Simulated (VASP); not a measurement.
# Ba3Hg (Pm-3m) in VASP: notebook, part 3 of 3

VASP 6.6.1. Earlier steps stand in the parts before.

**5. Single point, PBEsol**

This run uses another cell than the first one, of 41.24 Å³/atom.

File INCAR:

```
SYSTEM = Ba3Hg
PREC = Accurate
ENCUT = 520
EDIFF = 1E-7
ISMEAR = -1
SIGMA = 0.1
LREAL = .False.
LASPH = .True.
NELM = 100
ALGO = Normal
ISIF = 2
LWAVE = .False.
LCHARG = .False.
GGA = PS
NBANDS = 29
```

File KPOINTS:

```
regular mesh
0
Gamma
  9 9 9
  0 0 0
```

File POSCAR:

```
Ba3Hg
1.0
    5.4845722041      0.0000000000      0.0000000000
    0.0000000000      5.4845722041      0.0000000000
    0.0000000000      0.0000000000      5.4845722041
Hg Ba
1 3
Direct
    0.0000000000      0.0000000000      0.0000000000
    0.0000000000      0.5000000000      0.5000000000
    0.5000000000      0.0000000000      0.5000000000
    0.5000000000      0.5000000000      0.0000000000
```

Potentials or basis: VASP PAW PBE potentials, release 64 (Hg, Ba_sv).

Run with:

```bash
$ cat potpaw_PBE.64/Hg/POTCAR potpaw_PBE.64/Ba_sv/POTCAR > POTCAR
$ mpirun -np 1 vasp_std > vasp.out
```

OUTCAR:

```text
SYSTEM = Ba3Hg
   PREC = Accurate
   ENCUT = 520
   EDIFF = 1E-7
   ISMEAR = -1
   LREAL = .False.
   LASPH = .True.
   NELM = 100
   ISIF = 2
   GGA = PS

 ion  position               nearest neighbor table
   1  0.000  0.000  0.000-   2 3.88   3 3.88   4 3.88   2 3.88   3 3.88   2 3.88   4 3.88   2 3.88
                             3 3.88   4 3.88   3 3.88   4 3.88
   2  0.000  0.500  0.500-   1 3.88   3 3.88   4 3.88   1 3.88   4 3.88   1 3.88   3 3.88   1 3.88
                             3 3.88   4 3.88   4 3.88   3 3.88
   3  0.500  0.000  0.500-   1 3.88   2 3.88   4 3.88   1 3.88   4 3.88   2 3.88   4 3.88   4 3.88
                             1 3.88   2 3.88   1 3.88   2 3.88
   4  0.500  0.500  0.000-   1 3.88   2 3.88   3 3.88   2 3.88   3 3.88   1 3.88   3 3.88   3 3.88
                             1 3.88   2 3.88   2 3.88   1 3.88

  LATTYP: Found a simple cubic cell.
 ALAT       =     5.4845722041

  Lattice vectors:

 A1 = (   5.4845722041,   0.0000000000,   0.0000000000)
 A2 = (   0.0000000000,   5.4845722041,   0.0000000000)
 A3 = (   0.0000000000,   0.0000000000,   5.4845722041)

Analysis of symmetry for initial positions (statically):
=====================================================================
 Subroutine PRICEL returns:
 Original cell was already a primitive cell.

 Routine SETGRP: Setting up the symmetry group for a
 simple cubic supercell.

 Subroutine GETGRP returns: Found 48 space group operations
 (whereof 48 operations were pure point group operations)
 out of a pool of 48 trial point group operations.

The static configuration has the point symmetry O_h .

Analysis of symmetry for dynamics (positions and initial velocities):
=====================================================================
 Subroutine PRICEL returns:
 Original cell was already a primitive cell.

 Routine SETGRP: Setting up the symmetry group for a
 simple cubic supercell.

 Subroutine GETGRP returns: Found 48 space group operations
 (whereof 48 operations were pure point group operations)
 out of a pool of 48 trial point group operations.

The dynamic configuration has the point symmetry O_h .

 Subroutine INISYM returns: Found 48 space group operations
 (whereof 48 operations are pure point group operations),
 and found     1 'primitive' translations

----------------------------------------------------------------------------------------

                                     Primitive cell

  volume of cell :     164.9789

  direct lattice vectors                    reciprocal lattice vectors
     5.484572204  0.000000000  0.000000000     0.182329626  0.000000000  0.000000000
     0.000000000  5.484572204  0.000000000     0.000000000  0.182329626  0.000000000
     0.000000000  0.000000000  5.484572204     0.000000000  0.000000000  0.182329626

  length of vectors
     5.484572204  5.484572204  5.484572204     0.182329626  0.182329626  0.182329626

  position of ions in fractional coordinates (direct lattice)
     0.000000000  0.000000000  0.000000000
     0.000000000  0.500000000  0.500000000
     0.500000000  0.000000000  0.500000000
     0.500000000  0.500000000  0.000000000

  ion indices of the primitive-cell ions
[... 28 lines left out ...]
 ===========================================

 Found     35 irreducible k-points:

 Following reciprocal coordinates:
            Coordinates               Weight
  0.000000  0.000000  0.000000      1.000000
  0.111111  0.000000  0.000000      6.000000
  0.222222  0.000000  0.000000      6.000000
  0.333333  0.000000  0.000000      6.000000
  0.444444  0.000000  0.000000      6.000000
  0.111111  0.111111  0.000000     12.000000
[... 16 lines left out ...]
  0.333333  0.333333  0.111111     24.000000
  0.444444  0.333333  0.111111     48.000000
 [... further k-points ...]
   k-points           NKPTS =     35   k-points in BZ     NKDIM =     35   number of bands    NBANDS=     29
   number of dos      NEDOS =    301   number of ions     NIONS =      4
   total plane-waves  NPLWV =  74088
   dimension x,y,z NGX =    42 NGY =   42 NGZ =   42
   dimension x,y,z NGXF=    84 NGYF=   84 NGZF=   84
   ions per type =               1   3
   NGX,Y,Z   is equivalent  to a cutoff of  12.73, 12.73, 12.73 a.u.
   NGXF,Y,Z  is equivalent  to a cutoff of  25.46, 25.46, 25.46 a.u.
 SYSTEM =  Ba3Hg
   PREC   = accura    normal or accurate (medium, high low for compatibility)
   ISTART =      0    job   : 0-new  1-cont  2-samecut
   ICHARG =      2    charge: 1-file 2-atom 10-const
   ISPIN  =      1    spin polarized calculation?
   LNONCOLLINEAR =      F non collinear calculations
   LSORBIT =      F    spin-orbit coupling
   LASPH  =      T    aspherical Exc in radial PAW
   ENCUT  =  520.0 eV  38.22 Ry    6.18 a.u.  10.20 10.20 10.20*2*pi/ulx,y,z
   NELM   =    100;   NELMIN=  2; NELMDL= -5     # of ELM steps
   EDIFF  = 0.1E-06   stopping-criterion for ELM
   LREAL  =      F    real-space projection
   EDIFFG = 0.1E-05   stopping-criterion for IOM
   NSW    =      0    number of steps for IOM
   IBRION =     -1    ionic relax: 0-MD 1-quasi-New 2-CG
   NFREE  =      0    steps in history (QN), initial steepest desc. (CG)
   ISIF   =      2    stress and relaxation
   ISYM   =      2    0-nonsym 1-usesym 2-fastsym
   POTIM  = 0.5000    time-step for ionic-motion
   TEBEG  =    0.0;   TEEND  =   0.0 temperature during run
   PSTRESS=    0.0 pullay stress
   NELECT =      42.0000    total number of electrons
   NUPDOWN=      -1.0000    fix difference up-down
   EMIN   =  10.00;   EMAX   =-10.00  energy-range for DOS
   EFERMI =   0.00;   METHOD = LEGACY
   ISMEAR =    -1;   SIGMA  =   0.10  broadening in eV -4-tet -1-fermi 0-gaus
   EFERMI_NEDOS =   21; number of points for ismear=-14 and -15
   IALGO  =     38    algorithm
   IMIX   =      4    mixing-type and parameters
     AMIX     =   0.40;   BMIX     =  1.00
     AMIX_MAG =   1.60;   BMIX_MAG =  1.00
  volume/ion in A,a.u.               =      41.24       278.33
  Fermi-wavevector in a.u.,A,eV,Ry     =   1.037565  1.960713 14.647222  1.076540
  Thomas-Fermi vector in A             =   2.172008
   LORBIT       =      0    0 simple, 1 ext, 2 COOP (PROOUT), +10 PAW based schemes
   GGA     = PS    functional components
   LHFCALC =     F    Hartree Fock is set to
   AEXX    =    0.0000 exact exchange contribution
   IVDW    =     0    specifies the selected vdW correction
   LEPSILON=     F    determine dielectric tensor
   LRPA    =     F    only Hartree local field effects (RPA)
 non-spin polarized calculation
  energy-cutoff  :      520.00
  volume of cell :      164.98
 maximum number of plane-waves:      4459
 NGX is ok and might be reduce to    42
   NGX = 21   NGY = 21   NGZ = 21

 number of electron      42.0000002 magnetization

 Free energy of the ion-electron system (eV)
  ---------------------------------------------------
  ext. energy  EPLUGINS =         0.00000000
  ---------------------------------------------------
  free energy    TOTEN  =        -7.57313089 eV

  energy without entropy =       -7.37232093  energy(sigma->0) =       -7.47272591

 E-fermi :   2.6262     XC(G=0):  -8.8744

 val. band max:        2.6227838595   @ k =   0.2222   0.1111   0.0000
 cond. band min:       2.6265922607   @ k =   0.2222   0.1111   0.0000
 fundamental gap:      0.0038084012
 Fermi energy:         2.6262106858

 k-point     1 :       0.0000    0.0000    0.0000
  band No.  band energies     occupation
      1     -26.0140      2.00000
      2     -25.7890      2.00000
      3     -25.7890      2.00000
      4     -11.6781      2.00000
      5     -11.6781      2.00000
      6     -11.6781      2.00000
[... 757 lines left out ...]
     28       5.5085      0.00000
     29       5.7222      0.00000

 [... further k-points ...]

------------------------ aborting loop because EDIFF is reached ----------------------------------------

  FORCE on cell =-STRESS in cart. coord.  units (eV):
  Direction    XX          YY          ZZ          XY          YZ          ZX
  --------------------------------------------------------------------------------------
  -------------------------------------------------------------------------------------
  Total        0.2878932      0.2878932      0.2878932      0.0000000      0.0000000     -0.0000000
  in kB        2.7958495      2.7958495      2.7958495      0.0000000      0.0000000     -0.0000000
  external PRESSURE =       2.7958495 kB  Pullay stress =       0.0000000 kB

 VOLUME and BASIS-vectors are now :
 -----------------------------------------------------------------------------
  energy-cutoff  :      520.00
  volume of cell :      164.98
      direct lattice vectors                 reciprocal lattice vectors
     5.484572204  0.000000000  0.000000000     0.182329626  0.000000000  0.000000000
     0.000000000  5.484572204  0.000000000     0.000000000  0.182329626  0.000000000
     0.000000000  0.000000000  5.484572204     0.000000000  0.000000000  0.182329626

 POSITION                                       TOTAL-FORCE (eV/Angst)
 -----------------------------------------------------------------------------------
      0.00000      0.00000      0.00000         0.000000      0.000000      0.000000
      0.00000      2.74229      2.74229         0.000000      0.000000      0.000000
      2.74229      0.00000      2.74229         0.000000      0.000000      0.000000
      2.74229      2.74229      0.00000         0.000000      0.000000      0.000000
 -----------------------------------------------------------------------------------
    total drift:                               -0.000000     -0.000000     -0.000000

  FREE ENERGIE OF THE ION-ELECTRON SYSTEM (eV)
  ---------------------------------------------------
  free  energy   TOTEN  =        -7.5731308935 eV

  energy  without entropy=       -7.3723209311  energy(sigma->0) =       -7.47272591
```

stdout:

```text
POSCAR found type information on POSCAR HgBa
 POSCAR found :  2 types and       4 ions
 scaLAPACK will be used
 -----------------------------------------------------------------------------
|                                                                             |
|                                                                             |
|     You enforced a specific xc type in the INCAR file but a different       |
|     I HOPE YOU KNOW WHAT YOU ARE DOING!                                     |
|                                                                             |
 -----------------------------------------------------------------------------

 LDA part: xc-table for (Slater+PW92), standard interpolation
 POSCAR, INCAR and KPOINTS ok, starting setup
 FFT: planning ... GRIDC
 FFT: planning ... GRID_SOFT
 FFT: planning ... GRID
 WAVECAR not read
 entering main loop
```

Wall time 77 s (1 thread of Intel Xeon 6975P-C (Granite Rapids), shared host); peak memory 0.35 GiB.

What came out:

```yaml
Free_energy: -7.5731 eV
Pressure: 0.3 GPa
Band_gap_on_the_k_mesh: zero (bands 21 and 22 overlap by 0.33 eV)
```

Levels at points of the mesh, in eV from the Fermi level:
```
           k point  band 17  band 18  band 19  band 20  band 21  band 22  band 23  band 24  band 25  band 26
(0.00, 0.00, 0.00)    -6.71    -5.17    -2.02    -0.02    -0.02     0.02     0.02     0.02     1.92     1.92
```

Caveat: the PAW data sets were made with another functional, which shifts forces and pressure a little; spin-orbit coupling is left out, which moves the levels of the heavy elements.

**6. Single point, PBEsol**

This run uses another cell than the first one, of 41.66 Å³/atom.

Edit INCAR of step 5 so:

```diff
@@ -3,3 +3,3 @@
 ENCUT = 520
-EDIFF = 1E-7
+EDIFF = 1E-6
 ISMEAR = -1
@@ -8,3 +8,3 @@
 LASPH = .True.
-NELM = 100
+NELM = 60
 ALGO = Normal
```

KPOINTS is that of step 5.

File POSCAR:

```
Ba3Hg
1.0
    5.5027935081      0.0000000000      0.0000000000
    0.0000000000      5.5027935081      0.0000000000
    0.0000000000      0.0000000000      5.5027935081
Hg Ba
1 3
Direct
    0.0000000000      0.0000000000      0.0000000000
    0.0000000000      0.5000000000      0.5000000000
    0.5000000000      0.0000000000      0.5000000000
    0.5000000000      0.5000000000      0.0000000000
```

Potentials or basis: VASP PAW PBE potentials, release 64 (Hg, Ba_sv).

Run with:

```bash
$ cat potpaw_PBE.64/Hg/POTCAR potpaw_PBE.64/Ba_sv/POTCAR > POTCAR
$ mpirun -np 1 vasp_std > vasp.out
```

OUTCAR:

```text
SYSTEM = Ba3Hg
   PREC = Accurate
   ENCUT = 520
   EDIFF = 1E-6
   ISMEAR = -1
   LREAL = .False.
   LASPH = .True.
   NELM = 60
   ISIF = 2
   GGA = PS

 ion  position               nearest neighbor table
   1  0.000  0.000  0.000-   2 3.89   3 3.89   4 3.89   2 3.89   3 3.89   2 3.89   4 3.89   2 3.89
                             3 3.89   4 3.89   3 3.89   4 3.89
   2  0.000  0.500  0.500-   1 3.89   3 3.89   4 3.89   1 3.89   4 3.89   1 3.89   3 3.89   1 3.89
                             3 3.89   4 3.89   4 3.89   3 3.89
[... 972 lines left out ...]
  Direction    XX          YY          ZZ          XY          YZ          ZX
  --------------------------------------------------------------------------------------
  -------------------------------------------------------------------------------------
  Total        0.1258554      0.1258554      0.1258554      0.0000000      0.0000000     -0.0000000
  in kB        1.2101319      1.2101319      1.2101319      0.0000000      0.0000000     -0.0000000
  external PRESSURE =       1.2101319 kB  Pullay stress =       0.0000000 kB

 VOLUME and BASIS-vectors are now :
 -----------------------------------------------------------------------------
  energy-cutoff  :      520.00
  volume of cell :      166.63
      direct lattice vectors                 reciprocal lattice vectors
     5.502793508  0.000000000  0.000000000     0.181725881  0.000000000  0.000000000
     0.000000000  5.502793508  0.000000000     0.000000000  0.181725881  0.000000000
     0.000000000  0.000000000  5.502793508     0.000000000  0.000000000  0.181725881

 POSITION                                       TOTAL-FORCE (eV/Angst)
 -----------------------------------------------------------------------------------
      0.00000      0.00000      0.00000         0.000000      0.000000      0.000000
      0.00000      2.75140      2.75140         0.000000      0.000000      0.000000
      2.75140      0.00000      2.75140         0.000000      0.000000      0.000000
      2.75140      2.75140      0.00000         0.000000      0.000000      0.000000
 -----------------------------------------------------------------------------------
    total drift:                                0.000000     -0.000000     -0.000000

  FREE ENERGIE OF THE ION-ELECTRON SYSTEM (eV)
  ---------------------------------------------------
  free  energy   TOTEN  =        -7.5753712719 eV

  energy  without entropy=       -7.3731757882  energy(sigma->0) =       -7.47427353
```

OSZICAR:

```text
N       E                     dE             d eps       ncg     rms          rms(c)
DAV:   1     0.324359645841E+03    0.32436E+03   -0.18744E+04  2030   0.127E+03
DAV:   2     0.145039364073E+02   -0.30986E+03   -0.30129E+03  2732   0.277E+02
DAV:   3    -0.743823443781E+01   -0.21942E+02   -0.21401E+02  2727   0.722E+01
DAV:   4    -0.816076503567E+01   -0.72253E+00   -0.71789E+00  2937   0.957E+00
DAV:   5    -0.817449949682E+01   -0.13734E-01   -0.13725E-01  2678   0.125E+00    0.573E+00
DAV:   6    -0.759587037935E+01    0.57863E+00   -0.25073E+00  2373   0.606E+00    0.296E+00
DAV:   7    -0.758264772369E+01    0.13223E-01   -0.10019E-01  2936   0.133E+00    0.163E+00
DAV:   8    -0.757530370016E+01    0.73440E-02   -0.21049E-02  2571   0.910E-01    0.152E-01
DAV:   9    -0.757531070073E+01   -0.70006E-05   -0.17112E-03  2614   0.214E-01    0.590E-02
DAV:  10    -0.757535628681E+01   -0.45586E-04   -0.10921E-04  2497   0.528E-02    0.208E-02
DAV:  11    -0.757537035514E+01   -0.14068E-04   -0.17095E-05  2363   0.231E-02    0.530E-03
DAV:  12    -0.757537127189E+01   -0.91676E-06   -0.11914E-06  1727   0.632E-03
   1 F= -.75753713E+01 E0= -.74742735E+01  d E =-.202195E+00
```

stdout:

```text
POSCAR found type information on POSCAR HgBa
 POSCAR found :  2 types and       4 ions
 scaLAPACK will be used
 -----------------------------------------------------------------------------
|                                                                             |
|                                                                             |
|     You enforced a specific xc type in the INCAR file but a different       |
|     I HOPE YOU KNOW WHAT YOU ARE DOING!                                     |
|                                                                             |
 -----------------------------------------------------------------------------

 LDA part: xc-table for (Slater+PW92), standard interpolation
 POSCAR, INCAR and KPOINTS ok, starting setup
 FFT: planning ... GRIDC
 FFT: planning ... GRID_SOFT
 FFT: planning ... GRID
 WAVECAR not read
 entering main loop
```

Wall time 76 s (1 thread of Intel Xeon 6975P-C (Granite Rapids), shared host); peak memory 0.35 GiB.

What came out:

```
Free energy            : -7.5754 eV
Pressure               : 0.1 GPa
Band gap on the k mesh : zero (bands 21 and 22 overlap by 0.32 eV)
```

Caveat: the PAW data sets were made with another functional, which shifts forces and pressure a little; spin-orbit coupling is left out, which moves the levels of the heavy elements.

**7. Overview**

```csv
cell,k mesh,gap on the mesh (eV),pressure (GPa)
"a = 5.466 Å, 4 atoms",9 × 9 × 9,none,0.4
"a = 5.485 Å, 4 atoms",8 × 8 × 8,none,0.3
"a = 5.485 Å, 4 atoms",9 × 9 × 9,none,0.3
"a = 5.503 Å, 4 atoms",9 × 9 × 9,none,0.1
```

Alike in all rows: task single point; level PBEsol; potentials or basis VASP PAW PBE potentials, release 64 (Hg, Ba_sv); no spin polarisation; cutoff (eV) 520; smearing fermi-dirac 0.1 eV.

Caveats: the PAW data sets were made with another functional, which shifts forces and pressure a little; spin-orbit coupling is left out, which moves the levels of the heavy elements.

Absolute energies hang on the potentials; compare differences alone.
